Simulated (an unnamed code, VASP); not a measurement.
**AlN: VASP beside the unnamed code**

Wanted: the spread between two codes on one cell, functional and k mesh. The cell is generated by rule, not measured, and may not be a known phase. The structure shown is the end of the unnamed-code relaxation below.

Program: the unnamed code. Level of theory: plane waves, with VASP 6.6.1 beside it; PBE. Results are calculated unless marked as measured.

The structure was built from a prototype and need not be the compound's stable phase.

### 1. The starting structure

The structure is cubic, space group Fm-3m (No. 225). Conventional cell: a = 4.070 Å, b = 4.070 Å, c = 4.070 Å, α = 90.00°, β = 90.00°, γ = 90.00°. N has 6 Al at 2.04 Å nearest. Al has 6 N at 2.04 Å nearest. Farther neighbours and most contacts between anions are not listed.

### 2. The unnamed code: relaxation, PBE

The unnamed code runs on its default PAW (the set named soft_2) files.

This run makes the geometry at which the two programs are then compared.

The input, input.yaml:

```yaml
crystal:
  lattice:
    - [2.878, 0.0, 0.0]
    - [0.0, 2.878, 0.0]
    - [0.0, 0.0, 4.0699253572]
  atoms:
    - { symbol: "N", position: [0.0, 0.0, 0.0] }
    - { symbol: Al, position: [0.5, 0.5, 0.0] }
    - { symbol: "N", position: [0.5, 0.5, 0.5] }
    - { symbol: Al, position: [0.0, 0.0, 0.5] }
kpoints:
  mp_grid: { grid: [8, 8, 6] }
scf:
  occupations: { method: fixed }
  max_iter: 120
hamiltonian:
  xc: pbe
output: {}
relax:
  f_tol: 0.01
  max_steps: 40
  cell: { fix: [a, b, angles] }
```

Command:

```bash
$ dft run input.yaml --threads 4 --pin off --max-ram 10240MiB --backend cpu --events-out ev --progress --plain --runs-dir out
```

Numbers of over 12 decimals in the logs are rounded to 6 here.

The log of the run:

```text
Engine: dft, x86_64-unknown-linux-gnu
Pseudopotentials: kind: paw
Pseudopotential: N, paw, valence charge 5, recommended cutoff 420 eV (normal), N.paw
Pseudopotential: Al, paw, valence charge 3, recommended cutoff 420 eV (normal), Al.paw
Functional definition: PBE
  parameter kappa = 0.804
  parameter beta = 0.066725
  exchange = pbe_x(kappa = kappa, mu = beta*pi^2/3)
  correlation = pbe_c(beta = beta)
Crystal: 4 atoms, lattice volume = 33.711 Å³
Basis set: ecut = 420 eV, 673 PW (Γ), exchange–correlation on 40×40×60 points (8 copies of the dense FFT grid, shifted against one another)
Bands: 12, of which v1, the nominal top of the filled ones, is band 8 counted from 1 (7 counted from 0)
Symmetry: 32 space group operations
Space group: I4/mmm (ITA 139), of the structure as read, at distance tolerance 3.2e-5 Å
k-points: 60 of 384
Non-local potential: N, projectors of the file, l = 0: 2, l = 1: 2, l = 2: 1
Non-local potential: Al, projectors of the file, l = 0: 2, l = 1: 2, l = 2: 1
PAW form: soft (Blöchl's): semilocal exchange-correlation on the pseudo side does not see the compensation charge
PAW one-centre angular grid: N, 110 points (default); XC on 64 Gauss nodes
PAW one-centre angular grid: Al, 110 points (default); XC on 64 Gauss nodes
Initial density: superposition of atomic densities (neutral atoms: chi_scale 0, normalization atom), corrected by the library's trained network
Initial wavefunctions: pseudopotential atomic-orbital guess
Functional: x = pbe(κ = 0.804, μ = 0.219515), c = pbe(β = 0.066725)
SCF iter   1: F=—  HF=-1847.832315 eV  |F-HF|=—  |Δ(HF+E_count)|=         —  Δρ=1.25e-3  dr2=1.35e-4  ethr=1.77e-3  ⟨swp⟩=5.1  Hψ=3902  notcnv=0  defer=71
preconditioner: auto → none  [insulator: Δε(μ)=4.437 eV  Ē_g=14.433 eV  n_scr=6 (ndim 8)  ℏωp=25.6 eV  f_vac=0.000  ε∞_Penn≈4.1]
SCF iter   2: F=—  HF=-1847.832629 eV  |F-HF|=—  |Δ(HF+E_count)|=   3.14e-4  Δρ=6.54e-4  dr2=3.87e-5  ethr=8.46e-7  ⟨swp⟩=2.1  Hψ=1774  notcnv=0  defer=111
SCF iter   3: F=—  HF=-1847.833200 eV  |F-HF|=—  |Δ(HF+E_count)|=   5.71e-4  Δρ=2.75e-4  dr2=2.27e-5  ethr=2.42e-7  ⟨swp⟩=2.0  Hψ=1115  notcnv=0  defer=70
iter 4 did not close the SCF: its close was put off for the readings that it lacked (scf_convergence_deferred on its scf_iter line)
SCF iter   4: F=-1847.833195 eV  HF=-1847.833195 eV  |F-HF|=7.21e-8  |Δ(HF+E_count)|=   5.44e-6  Δρ=1.95e-5  dr2=4.49e-8  ethr=1.42e-7  ⟨swp⟩=2.1  Hψ=1108  notcnv=0  defer=71
iter 5 did not close the SCF: its close was put off for the readings that it lacked (scf_convergence_deferred on its scf_iter line)
SCF iter   5: F=-1847.833195 eV  HF=-1847.833195 eV  |F-HF|=3.60e-9  |Δ(HF+E_count)|=   5.83e-8  Δρ=4.59e-6  dr2=2.60e-9  ethr=2.80e-10  ⟨swp⟩=2.4  Hψ=1141  notcnv=0  defer=71
SCF iter   6: F=-1847.833195 eV  HF=-1847.833195 eV  |F-HF|=5.91e-11  |Δ(HF+E_count)|=   4.04e-9  Δρ=5.94e-7  dr2=8.46e-11  ethr=1.63e-11  ⟨swp⟩=1.4  Hψ=2218  notcnv=0
SCF 1 converged in 6 iterations: F = -1847.833195 eV  dr2 = 8.46e-11
  greatest PAW one-centre occupation: 0.784 electrons in one spin orbital (limit 2), on the N atom at site 2 (counted from 0), in its partial waves of l = 0
relax step   1: F+E_penalty+E_count = -1847.83319469 eV  Δ(F+E_penalty+E_count) = +0.000e0 eV  max|allowed force component| = 5.843e-30 eV/Å  Δτ_max = 0.0000 Å  P = +0.094 GPa  Ω = 33.711 Å³  fix = [a, b, alpha, beta, gamma]  reactions: a +0.091, b +0.091 GPa  (6 SCF iters, dr2 threshold 1.00e-7 eV, accepted)
[...]
relax step   2: F+E_penalty+E_count = -1847.83318836 eV  Δ(F+E_penalty+E_count) = +6.324e-6 eV  max|allowed force component| = 6.015e-30 eV/Å  Δτ_max = 0.0000 Å  P = +0.077 GPa  Ω = 33.713 Å³  energy of the carried Pulay correction = -7.480e-6 eV  fix = [a, b, alpha, beta, gamma]  reactions: a +0.080, b +0.080 GPa  (3 SCF iters, dr2 threshold 2.44e-8 eV, accepted)
[...]
relax step   3: F+E_penalty+E_count = -1847.83317029 eV  Δ(F+E_penalty+E_count) = +1.808e-5 eV  max|allowed force component| = 1.874e-30 eV/Å  Δτ_max = 0.0000 Å  P = +0.034 GPa  Ω = 33.719 Å³  energy of the carried Pulay correction = -2.678e-5 eV  fix = [a, b, alpha, beta, gamma]  reactions: a +0.052, b +0.052 GPa  (4 SCF iters, dr2 threshold 1.27e-8 eV, accepted)
[...]
relax step   4: F+E_penalty+E_count = -1847.83320736 eV  Δ(F+E_penalty+E_count) = -3.708e-5 eV  max|allowed force component| = 2.761e-30 eV/Å  Δτ_max = 0.0000 Å  P = +0.035 GPa  Ω = 33.719 Å³  fix = [a, b, alpha, beta, gamma]  reactions: a +0.052, b +0.052 GPa  stress off target by 1.58e-4 GPa on what of the cell is left free  SCF on the basis re-selected at this cell (its energy is not comparable with the rows above)  (5 SCF iters)
basis re-selected at this cell: Δ(F+E_penalty+E_count) = -3.708e-5 eV, ΔP = +0.001 GPa vs the last step (what re-selecting the basis moved, of the pressure what is left beyond the Pulay correction that the steps carried, after the strain that the cell walked since its last selection, with what the two solves' SCF thresholds leave and, on support functions, any second-order correction that the steps lacked; it is no m [...]
SCF converged after 5 iterations
Free energy (F): -1847.833207 eV
Harris-Foulkes:  -1847.833207 eV  (|F-HF|=1.77e-11)
Internal energy: -1847.833207 eV  (E = F + TS)
E sigma→0 (E₀):  -1847.833207 eV
Fermi energy:    10.946627 eV
--- Per-component energies (eV) ---
  E_band       = 74.403060
  E_kinetic    = 324.031431
  E_local      = -342.331813  (includes V_loc(G=0)·N_el)
  E_nonlocal   = 108.195985
  E_hartree    = 124.659464
  E_xc         = -205.842986
  E_vxc        = -219.127053  (∫ρ·V_xc dr)
  E_paw        = -1189.418914  (= ΣΔE_a)
  E_vpaw       = -45.684494  (= ΣTr[D̂ρ^β])
  E_aug_tail   = 0.000195  (compensation charges beyond the density's cutoff)
  E_ewald      = -667.126571
  E_smearing   = -0.000000  (= −TS)
  E_closure    = 0.000000  (closes the sum)
  Σ components = -1847.833207   (vs F -1847.833207, Δ=0.00e0)
--- Forces (eV/Å), atoms counted from 1 ---
  atom   1  N      0.00000000    -0.00000000    -0.00000000
  atom   2  Al    -0.00000000     0.00000000     0.00000000
  atom   3  N      0.00000000    -0.00000000    -0.00000000
  atom   4  Al     0.00000000     0.00000000     0.00000000
  max |Σ_I F_I| component: 7.89e-30 eV/Å
--- Stress (GPa, compression-positive) ---
        0.052058       0.000000      -0.000000
        0.000000       0.052058       0.000000
       -0.000000       0.000000       0.000158
  P = ⅓ Tr σ = 0.0348 GPa (0.348 kbar)
--- Relaxed structure (3 steps of the walk, 3 accepted, 1 SCFs on fresh bases) ---
  F+E_penalty+E_count = -1847.83320736 eV   max|allowed force component| = 2.761e-30 eV/Å   (the final SCF, on the basis selected at the relaxed cell)
  cell:  # Å, volume = 33.7186 Å³
    - [2.878, 0, 0]
    - [0, 2.878, 0]
    - [0, 0, 4.070871]
  atoms:
    - { symbol: N, position: [0, 0, 0] }
    - { symbol: Al, position: [0.5, 0.5, 0] }
    - { symbol: N, position: [0.5, 0.5, 0.500000] }
    - { symbol: Al, position: [0, 0, 0.500000] }
```

It took 0.6 s on 4 threads of AMD EPYC 9R45 (Zen 5), shared host; peak memory 0.38 GiB.

### 3. VASP: single point, PBE

The same cell, functional and mesh now go to VASP, with its own data sets.

Lines of VASP's logs that name or quote its potential files are left out.

The input, INCAR:

```
SYSTEM = AlN
PREC = Accurate
ENCUT = 600
EDIFF = 1E-06
NELM = 120
ISMEAR = 0
SIGMA = 0.01
LREAL = .FALSE.
ALGO = Normal
GGA = PE
NBANDS = 14
LORBIT = 11
LWAVE = .FALSE.
LCHARG = .FALSE.
ISIF = 2
LASPH = .TRUE.
GGA_COMPAT = .FALSE.
EFERMI = MIDGAP
```

The input, POSCAR:

```
AlN
1.0
    2.8780000000      0.0000000000      0.0000000000
    0.0000000000      2.8780000000      0.0000000000
    0.0000000000      0.0000000000      4.0708707640
N Al
2 2
Direct
    0.0000000000      0.0000000000      0.0000000000
    0.5000000000      0.5000000000      0.5000000000
    0.5000000000      0.5000000000      0.0000000000
    0.0000000000      0.0000000000      0.5000000000
```

The input, KPOINTS:

```
Automatic mesh
0
Gamma
8 8 6
0 0 0
```

Potentials, in the order of the species: N and Al (PBE family, release 64).

Command:

```bash
$ mpirun -np 1 vasp_std
```

The log of the run:

```text
[banner, memory and clock lines left out]
running    1 mpi-ranks, on    1 nodes
 distrk:  each k-point on    1 cores,    1 groups
 distr:  one band on    1 cores,    1 groups

 POSCAR found type information on POSCAR N Al
 POSCAR found :  2 types and       4 ions
 LDA part: xc-table for (Slater+PW92), standard interpolation
 POSCAR, INCAR and KPOINTS ok, starting setup
 FFT: planning ... GRIDC
 FFT: planning ... GRID_SOFT
 FFT: planning ... GRID
 WAVECAR not read
 entering main loop
       N       E                     dE             d eps       ncg     rms          rms(c)
DAV:   1     0.460340058607E+02    0.46034E+02   -0.81612E+03  1680   0.118E+03
DAV:   2    -0.291376465569E+02   -0.75172E+02   -0.68371E+02  2376   0.222E+02
DAV:   3    -0.325297006623E+02   -0.33921E+01   -0.33730E+01  2322   0.488E+01
DAV:   4    -0.325504818631E+02   -0.20781E-01   -0.20778E-01  1812   0.431E+00
DAV:   5    -0.325506771364E+02   -0.19527E-03   -0.19527E-03  2244   0.435E-01    0.106E+01
DAV:   6    -0.291048910016E+02    0.34458E+01   -0.86048E+00  2112   0.239E+01    0.360E+00
DAV:   7    -0.291080677200E+02   -0.31767E-02   -0.67003E-01  1986   0.641E+00    0.258E+00
DAV:   8    -0.290988534114E+02    0.92143E-02   -0.49025E-02  1836   0.226E+00    0.503E-01
DAV:   9    -0.290949822188E+02    0.38712E-02   -0.10045E-02  2166   0.825E-01    0.220E-01
DAV:  10    -0.290952749408E+02   -0.29272E-03   -0.21727E-03  2130   0.344E-01    0.149E-01
DAV:  11    -0.290951239522E+02    0.15099E-03   -0.43046E-04  2088   0.165E-01    0.273E-02
DAV:  12    -0.290951247186E+02   -0.76647E-06   -0.16782E-05  2010   0.363E-02    0.520E-03
DAV:  13    -0.290951245955E+02    0.12308E-06   -0.14908E-06  1624   0.103E-02
   1 F= -.29095125E+02 E0= -.29095125E+02  d E =0.000000E+00
```

Parts of OUTCAR (step 3):

```text
ion  position               nearest neighbor table
   1  0.000  0.000  0.000-   3 2.04   3 2.04   3 2.04   3 2.04   4 2.04   4 2.04
   2  0.500  0.500  0.500-   4 2.04   4 2.04   4 2.04   4 2.04   3 2.04   3 2.04
   3  0.500  0.500  0.000-   1 2.04   1 2.04   1 2.04   1 2.04   2 2.04   2 2.04   4 2.88   4 2.88
                             4 2.88   4 2.88   4 2.88   4 2.88   4 2.88   4 2.88
   4  0.000  0.000  0.500-   2 2.04   2 2.04   2 2.04   2 2.04   1 2.04   1 2.04   3 2.88   3 2.88
                             3 2.88   3 2.88   3 2.88   3 2.88   3 2.88   3 2.88

  LATTYP: Found a simple tetragonal cell.
 ALAT       =     2.8780000000
 C/A-ratio  =     1.4144790702

 Subroutine GETGRP returns: Found 16 space group operations
 (whereof 16 operations were pure point group operations)

The static configuration has the point symmetry D_4h.

 Found     60 irreducible k-points:

   k-points           NKPTS =     60   k-points in BZ     NKDIM =     60   number of bands    NBANDS=     14

   dimension x,y,z NGX =    24 NGY =   24 NGZ =   36
   dimension x,y,z NGXF=    48 NGYF=   48 NGZF=   72

   ENCUT  =  600.0 eV  44.10 Ry    6.64 a.u.   5.75  5.75  8.13*2*pi/ulx,y,z

   NELECT =      16.0000    total number of electrons

 k-points in reciprocal lattice and weights: Automatic mesh
   0.00000000  0.00000000  0.00000000       0.003
   0.12500000  0.00000000  0.00000000       0.010
   0.25000000  0.00000000  0.00000000       0.010
   0.37500000  0.00000000  0.00000000       0.010
   0.50000000  0.00000000  0.00000000       0.005
   0.12500000  0.12500000  0.00000000       0.010
   0.25000000  0.12500000  0.00000000       0.021
   0.37500000  0.12500000  0.00000000       0.021
   0.50000000  0.12500000  0.00000000       0.010
[...]
0.50000000  0.37500000  0.50000000       0.010
   0.50000000  0.50000000  0.50000000       0.003

 average (electrostatic) potential at core
       1 -57.2132       2 -57.2132       3 -69.5103       4 -69.5103

 E-fermi :  11.9128

 k-point     1 :       0.0000    0.0000    0.0000
  band No.  band energies     occupation
    ...
      4       6.9597      2.00000
      5       6.9597      2.00000
      6       9.7050      2.00000
      7       9.7050      2.00000
      8       9.7063      2.00000
      9      14.1211      0.00000
     10      15.0429      0.00000
     11      15.0983      0.00000
     12      21.8061      0.00000
     13      21.8085      0.00000
    ...

 k-point     2 :       0.1250    0.0000    0.0000
  band No.  band energies     occupation
    ...
      4       5.9558      2.00000
      5       7.0893      2.00000
      6       8.7442      2.00000
      7       9.3992      2.00000
      8       9.6596      2.00000
      9      14.6190      0.00000
     10      15.7884      0.00000
     11      16.2278      0.00000
     12      20.7912      0.00000
     13      22.0858      0.00000
    ...

 k-point     3 :       0.2500    0.0000    0.0000
  band No.  band energies     occupation
    ...
      4       4.3356      2.00000
      5       6.8901      2.00000
      6       7.4582      2.00000
      7       8.4859      2.00000
      8       9.4920      2.00000
      9      15.4353      0.00000
     10      16.9798      0.00000
     11      18.8418      0.00000
     12      19.7189      0.00000
     13      22.0137      0.00000
    ...

  Total       -0.0763581     -0.0763581     -0.0883887      0.0000000      0.0000000      0.0000000
  in kB       -3.6282470     -3.6282470     -4.1998928      0.0000000      0.0000000      0.0000000
  external PRESSURE =      -3.8187956 kB  Pullay stress =       0.0000000 kB

  energy-cutoff  :      600.00
  volume of cell :       33.72
      direct lattice vectors                 reciprocal lattice vectors
     2.878000000  0.000000000  0.000000000     0.347463516  0.000000000  0.000000000
     0.000000000  2.878000000  0.000000000     0.000000000  0.347463516  0.000000000
     0.000000000  0.000000000  4.070870764     0.000000000  0.000000000  0.245647690

 POSITION                                       TOTAL-FORCE (eV/Angst)
 -----------------------------------------------------------------------------------
      0.00000      0.00000      0.00000        -0.000000     -0.000000     -0.000000
      1.43900      1.43900      2.03544         0.000000      0.000000      0.000000
      1.43900      1.43900      0.00000         0.000000      0.000000      0.000000
      0.00000      0.00000      2.03544        -0.000000     -0.000000     -0.000000
 -----------------------------------------------------------------------------------
    total drift:                                0.000000      0.000000     -0.000000

  FREE ENERGIE OF THE ION-ELECTRON SYSTEM (eV)
  ---------------------------------------------------
  free  energy   TOTEN  =       -29.0951245955 eV

  energy  without entropy=      -29.0951245955  energy(sigma->0) =      -29.09512460

 total charge
# of ion       s       p       d       tot
------------------------------------------
    1        1.216   2.630   0.000   3.846
    2        1.216   2.630   0.000   3.846
    3        0.315   0.395   0.000   0.710
    4        0.315   0.395   0.000   0.710
--------------------------------------------------
tot          3.062   6.049   0.000   9.110

[... 3 further parts left out ...]
```

The gap is read on the k-mesh alone, so it is an upper bound where the band edges lie off the mesh.

### 4. Differences

Known differences besides the potentials themselves: fixed occupations in the unnamed code, narrow Gaussian smearing in VASP; the cutoff is 420 eV in the unnamed code and 600 eV in VASP; the unnamed code's pressure holds a Pulay correction, VASP's none. Total energies have different zeros and are not compared.

The two programs side by side:

```
              quantity  unnamed  VASP  difference
        pressure (GPa)    0.03  -0.38       +0.42
gap on the k mesh (eV)   4.435  4.413      +0.022
```

A gap on the mesh is an upper bound, since the band edges may lie between its points.

### 5. Results

```json
{"difference in gap on the k mesh (single point, PBE)": "0.022 eV"}
```

**Reading.** The difference in gap on the k mesh is 0.022 eV (single point, PBE), within the 0.08 eV picked in this series as the mark of a large difference. How closely two codes agree says nothing of how well the functional describes the real material.

[Lines on the potential files, build, host, timing and source positions are cut from VASP's logs without a mark.]

[Logs are printed without paths, hosts, clocks, repeated set-up lines and the standing remarks that a program may print on its own settings, such as how far it seeks lower states.]

[Hosts, paths, dates, database ids (printed as entryN), source tags and the programs' standing remarks are cut or masked in the printed files.]

[VASP runs that did not converge can be left out without a line of their own.]
